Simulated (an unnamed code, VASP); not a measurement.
# W8C (C/W(110)) in two plane-wave programs

Wanted: the spread between two codes on one cell, functional and k mesh. Of the first pair: The structure shown is the start of the unnamed-code relaxation below; VASP solves that cell, so the two are compared at the walk's first step.

Main program and level: unnamed code; plane waves, with VASP 6.6.1 beside it; PBE.

## Step 1: The starting structure

The cell holds 18 atoms: 16 W and 2 C. Cell: a = 5.473 Å, b = 5.473 Å, c = 26.623 Å, α = 90.0°, β = 90.0°, γ = 70.5°. Vacuum lies along c.

## Step 2: unnamed code: relaxation, PBE

The unnamed code runs on its default PAW (the set named soft_2) files.

The two programs are compared at the cell with which this relaxation starts, whose forces are those of its first step.

Input file input.yaml:

```yaml
crystal:
  lattice:
    - [4.468914857, -3.16, 0.0]
    - [4.468914857, 3.16, 0.0]
    - [0.0, 0.0, 26.6226796578]
  atoms:
    - { symbol: W, position: [0.0, 0.0, 0.3380576304] }
    - { symbol: W, position: [0.25, 0.25, 0.4219882286] }
    - { symbol: W, position: [0.0, 0.0, 0.5073415925] }
    - { symbol: W, position: [0.25, 0.25, 0.5896837502] }
    - { symbol: W, position: [0.0, 0.5, 0.3380576304] }
    - { symbol: W, position: [0.25, 0.75, 0.4219882286] }
    - { symbol: W, position: [0.0, 0.5, 0.5073415925] }
    - { symbol: W, position: [0.25, 0.75, 0.5896837502] }
    - { symbol: W, position: [0.5, 0.0, 0.3380576304] }
    - { symbol: W, position: [0.75, 0.25, 0.4219882286] }
    - { symbol: W, position: [0.5, 0.0, 0.5073415925] }
    - { symbol: W, position: [0.75, 0.25, 0.5896837502] }
    - { symbol: W, position: [0.5, 0.5, 0.3380576304] }
    - { symbol: W, position: [0.75, 0.75, 0.4219882286] }
    - { symbol: W, position: [0.5, 0.5, 0.5073415925] }
    - { symbol: W, position: [0.75, 0.75, 0.5896837502] }
    - { symbol: C, position: [0.42, 0.42, 0.6619423696] }
    - { symbol: C, position: [0.92, 0.42, 0.6619423696] }
kpoints:
  mp_grid: { grid: [6, 6, 1] }
hamiltonian:
  xc: pbe
scf:
  occupations: { method: fermi_dirac, width: 0.1 }
  convergence: { dr2_threshold: 1.0e-08 }
efield:
  axis: 3
  dipole_correction: true
  ramp_position: 0.97
  ramp_width: 0.06
relax:
  f_tol: 0.02
  max_steps: 60
  constraints: [{ sites: [0, 1, 4, 5, 8, 9, 12, 13] }]
output:
  dos: { projected: true, e_range: [-8, 4] }
  write_potential: true
  write_density: true
  volumetric_format: npy
  elf: true
```

Command:

```console
> dft run input.yaml --threads 4 --pin off --max-ram 16384MiB --backend cpu --events-out ev --progress --plain --runs-dir out
```

Numbers of over 12 decimals in the logs are rounded to 6 here.

What it wrote:

```text
Engine: dft, aarch64-unknown-linux-gnu
Pseudopotentials: kind: paw
Pseudopotential: W, paw, valence charge 14, recommended cutoff 420 eV (normal), W.paw
Pseudopotential: C, paw, valence charge 4, recommended cutoff 420 eV (normal), C.paw
Functional definition: PBE
  parameter kappa = 0.804
  parameter beta = 0.066725
  exchange = pbe_x(kappa = kappa, mu = beta*pi^2/3)
  correlation = pbe_c(beta = beta)
Crystal: 18 atoms, lattice volume = 751.919 Å³
Basis set: ecut = 420 eV, 14721 PW (Γ), exchange–correlation on 80×80×360 points (8 copies of the dense FFT grid, shifted against one another)
Bands: 140, of which v1, the nominal top of the filled ones, is band 116 counted from 1 (115 counted from 0)
Symmetry: 2 space group operations
Space group: P1 (ITA 1), of the structure as read, at distance tolerance 9.1e-5 Å
k-points: 20 of 36 (time reversal used)
Non-local potential: W, projectors of the file, l = 0: 3, l = 1: 2, l = 2: 2, l = 3: 1
Non-local potential: C, projectors of the file, l = 0: 2, l = 1: 2, l = 2: 1
PAW form: soft (Blöchl's): semilocal exchange-correlation on the pseudo side does not see the compensation charge
PAW one-centre angular grid: W, 590 points (default); XC on 64 Gauss nodes
PAW one-centre angular grid: C, 110 points (default); XC on 64 Gauss nodes
Initial density: superposition of atomic densities (neutral atoms: chi_scale 0, normalization atom), corrected by the library's trained network
Initial wavefunctions: pseudopotential atomic-orbital guess
Functional: x = pbe(κ = 0.804, μ = 0.219515), c = pbe(β = 0.066725)
SCF iter   1: F=—  HF=-166641.631297 eV  |F-HF|=—  |Δ(HF+E_count)|=         —  Δρ=7.68e-3  dr2=4.19e0  ethr=1.77e-3  p=-0.241 e·Å  D=-5.81e-2 V/Å  ΔV_dip=1.55 eV  dr2_dipole=4.78e-4  V_vac-E_F(+/−)=6.54/5.00 eV  ⟨swp⟩=8.9  Hψ=13760  notcnv=0
efield: sawtooth ramp at fractional position 0.9700 (set: `efield.ramp_position`, or a place that a band, a saddle search or an elastic batch's reference lends), width 0.0600; the density the first Hamiltonian is built on has a dipole p = -0.241 e·Å; the dipole correction subtracts the counter field D = -5.81e-2 V/Å, which shifts the + side's vacuum level by +1.55 eV against the − side's; the planar-averaged density in the ramp window peaks in size at 1.3e-5 e/Å³
preconditioner: auto → LDOS  [metal: Δε(μ)=0.036 eV  Ē_g=4.778 eV  σ=0.100 eV  W_gap=0.09  n_scr=126 (ndim 8)  ℏωp=13.8 eV  f_vac=0.565  D(μ)=11.41/eV (n_scr^D=64)  β→1.0]
SCF iter   2: F=—  HF=-166641.480740 eV  |F-HF|=—  |Δ(HF+E_count)|=   1.51e-1  Δρ=4.11e-3  dr2=8.94e-1  ethr=1.77e-3  p=-0.268 e·Å  D=-6.46e-2 V/Å  ΔV_dip=1.72 eV  dr2_dipole=7.34e-3  V_vac-E_F(+/−)=6.62/4.90 eV  ⟨swp⟩=3.2  Hψ=3764  notcnv=0
SCF iter   3: F=—  HF=-166641.430185 eV  |F-HF|=—  |Δ(HF+E_count)|=   5.06e-2  Δρ=4.87e-4  dr2=4.02e-3  ethr=3.85e-4  p=-0.267 e·Å  D=-6.42e-2 V/Å  ΔV_dip=1.71 eV  dr2_dipole=5.00e-6  V_vac-E_F(+/−)=6.61/4.90 eV  ⟨swp⟩=2.1  Hψ=3680  notcnv=0
SCF iter   4: F=—  HF=-166641.431803 eV  |F-HF|=—  |Δ(HF+E_count)|=   1.62e-3  Δρ=2.12e-4  dr2=9.03e-4  ethr=1.73e-6  p=-0.269 e·Å  D=-6.48e-2 V/Å  ΔV_dip=1.73 eV  dr2_dipole=9.83e-6  V_vac-E_F(+/−)=6.63/4.91 eV  ⟨swp⟩=3.1  Hψ=5912  notcnv=0
SCF iter   5: F=—  HF=-166641.431796 eV  |F-HF|=—  |Δ(HF+E_count)|=   6.81e-6  Δρ=7.92e-5  dr2=8.45e-5  ethr=3.89e-7  p=-0.270 e·Å  D=-6.51e-2 V/Å  ΔV_dip=1.73 eV  dr2_dipole=1.59e-6  V_vac-E_F(+/−)=6.64/4.91 eV  ⟨swp⟩=2.4  Hψ=4696  notcnv=0
SCF iter   6: F=—  HF=-166641.431737 eV  |F-HF|=—  |Δ(HF+E_count)|=   5.95e-5  Δρ=3.21e-5  dr2=2.56e-5  ethr=3.64e-8  p=-0.271 e·Å  D=-6.52e-2 V/Å  ΔV_dip=1.74 eV  dr2_dipole=2.67e-9  V_vac-E_F(+/−)=6.65/4.91 eV  ⟨swp⟩=2.7  Hψ=5511  notcnv=0
SCF iter   7: F=—  HF=-166641.431737 eV  |F-HF|=—  |Δ(HF+E_count)|=   5.42e-8  Δρ=1.07e-5  dr2=2.12e-6  ethr=1.10e-8  p=-0.271 e·Å  D=-6.52e-2 V/Å  ΔV_dip=1.74 eV  dr2_dipole=1.55e-10  V_vac-E_F(+/−)=6.65/4.91 eV  ⟨swp⟩=2.5  Hψ=4521  notcnv=0
SCF iter   8: F=—  HF=-166641.431939 eV  |F-HF|=—  |Δ(HF+E_count)|=   2.03e-4  Δρ=4.06e-6  dr2=3.32e-7  ethr=9.12e-10  p=-0.271 e·Å  D=-6.52e-2 V/Å  ΔV_dip=1.74 eV  dr2_dipole=5.57e-10  V_vac-E_F(+/−)=6.65/4.91 eV  ⟨swp⟩=2.6  Hψ=5503  notcnv=0
SCF iter   9: F=—  HF=-166641.431939 eV  |F-HF|=—  |Δ(HF+E_count)|=   4.69e-8  Δρ=1.36e-6  dr2=1.99e-8  ethr=1.43e-10  p=-0.271 e·Å  D=-6.52e-2 V/Å  ΔV_dip=1.74 eV  dr2_dipole=8.12e-10  V_vac-E_F(+/−)=6.65/4.91 eV  ⟨swp⟩=3.5  Hψ=6099  notcnv=0
SCF iter  10: F=-166641.431939 eV  HF=-166641.431939 eV  |F-HF|=9.11e-9  |Δ(HF+E_count)|=   1.95e-8  Δρ=4.03e-7  dr2=2.97e-9  ethr=4.31e-12  p=-0.271 e·Å  D=-6.52e-2 V/Å  ΔV_dip=1.74 eV  dr2_dipole=1.20e-10  V_vac-E_F(+/−)=6.65/4.91 eV  ⟨swp⟩=12.9  Hψ=22015  notcnv=0
SCF 1 converged in 10 iterations: F = -166641.431939 eV  dr2 = 2.97e-9
[...]
E_band       = -5377.223415
  E_kinetic    = 7348.984178
  E_local      = -338612.683501  (includes V_loc(G=0)·N_el)
  E_nonlocal   = 69.047207
  E_hartree    = 165877.276008
  E_xc         = -4352.176565
  E_vxc        = -3919.636536  (∫ρ·V_xc dr)
  E_paw        = -137196.513797  (= ΣΔE_a)
  E_vpaw       = -2010.275473  (= ΣTr[D̂ρ^β])
  E_aug_tail   = -0.000921  (compensation charges beyond the density's cutoff)
  E_efield     = 0.003323  (sawtooth field / dipole correction)
  E_vefield    = -7.233209  (∫n·V_field dr)
  E_ewald      = 140219.823964
  E_smearing   = -0.332218  (= −TS)
  E_closure    = -0.000000  (closes the sum)
  Σ components = -166646.572323   (vs F -166646.572323, Δ=0.00e0)
--- Forces (eV/Å), atoms counted from 1 ---
  atom   1  W      0.00000058    -0.00000367     0.46571364
  atom   2  W      0.16396610    -0.05786901    -0.40119826
  atom   3  W      0.00027406    -0.00035433     0.00366344
  atom   4  W     -0.00020175    -0.00006579    -0.00151009
  atom   5  W      0.00000307     0.00000394     0.33564654
  atom   6  W     -0.16408441     0.05789498    -0.40120212
  atom   7  W     -0.00026934     0.00002315    -0.00044920
  atom   8  W      0.00044904     0.00023996    -0.00100895
  atom   9  W      0.00000058    -0.00000367     0.46571364
  atom  10  W      0.16396610    -0.05786901    -0.40119826
  atom  11  W      0.00027406    -0.00035433     0.00366344
  atom  12  W     -0.00020175    -0.00006579    -0.00151009
  atom  13  W      0.00000307     0.00000394     0.33564654
  atom  14  W     -0.16408441     0.05789498    -0.40120212
  atom  15  W     -0.00026934     0.00002315    -0.00044920
  atom  16  W      0.00044904     0.00023996    -0.00100895
  atom  17  C     -0.00013581     0.00012728     0.00034912
  atom  18  C     -0.00013581     0.00012728     0.00034912
  max |Σ_I F_I| component: 8.26e-6 eV/Å
--- Band table (eV; the first three rows and the last of 20) ---
  k-point 0: bands = [... 112 lower, 4.5663, 4.9660, 5.1071, 5.2364, 5.4334, 5.4444, 5.4803, 5.6645, ... 20 higher]
  k-point 1: bands = [... 112 lower, 4.3225, 4.5700, 4.5821, 4.7002, 5.0753, 5.2620, 5.3655, 5.6171, ... 20 higher]
  k-point 2: bands = [... 112 lower, 3.6448, 3.7453, 4.1562, 4.2142, 4.5317, 4.8921, 5.0823, 5.1454, ... 20 higher]
  k-point 19: bands = [... 112 lower, 3.5978, 3.5978, 3.8307, 3.8307, 3.9216, 3.9216, 4.1557, 4.1557, ... 20 higher]
--- Relaxed structure (11 steps of the walk, 11 accepted, 0 SCFs on fresh bases) ---
  F+E_penalty+E_count = -166646.57232255 eV   max|allowed force component| = 3.663e-3 eV/Å
  atoms:
    - { symbol: W, position: [0.0, 0.0, 0.338058] }
    - { symbol: W, position: [0.250000, 0.250000, 0.4219882286] }
    - { symbol: W, position: [-5.776986385462769e-6, -1.8278948494617017e-6, 0.505964] }
    - { symbol: W, position: [0.253796, 0.247131, 0.592277] }
    - { symbol: W, position: [0.0, 0.500000, 0.338058] }
    - { symbol: W, position: [0.250000, 0.750000, 0.4219882286] }
    - { symbol: W, position: [1.8667708555353268e-6, 0.499998, 0.507655] }
    - { symbol: W, position: [0.246210, 0.752848, 0.592276] }
    - { symbol: W, position: [0.500000, 0.0, 0.338058] }
    - { symbol: W, position: [0.750000, 0.250000, 0.4219882286] }
    - { symbol: W, position: [0.499994, -1.8278948494820924e-6, 0.505964] }
    - { symbol: W, position: [0.753796, 0.247131, 0.592277] }
    - { symbol: W, position: [0.500000, 0.500000, 0.338058] }
    - { symbol: W, position: [0.750000, 0.750000, 0.4219882286] }
    - { symbol: W, position: [0.500002, 0.499998, 0.507655] }
    - { symbol: W, position: [0.746210, 0.752848, 0.592276] }
    - { symbol: C, position: [0.500008, 0.499995, 0.636055] }
    - { symbol: C, position: [1.000008, 0.499995, 0.636055] }
```

It took 14 min on 4 threads of Arm Neoverse V1, shared host; peak memory 3.5 GiB.

The column dr2 measures how far the density is from self-consistency, as an energy; F and HF (Harris–Foulkes) agree once it is small.

(Continued in part 2 of 3.)

[Lines on the potential files, build, host, timing and source positions are cut from VASP's logs without a mark.]

[Logs are printed without paths, hosts, clocks, repeated set-up lines and the standing remarks that a program may print on its own settings, such as how far it seeks lower states.]

[Hosts, paths, dates, database ids (printed as entryN), source tags and the programs' standing remarks are cut or masked in the printed files.]

[VASP runs that did not converge can be left out without a line of their own.]
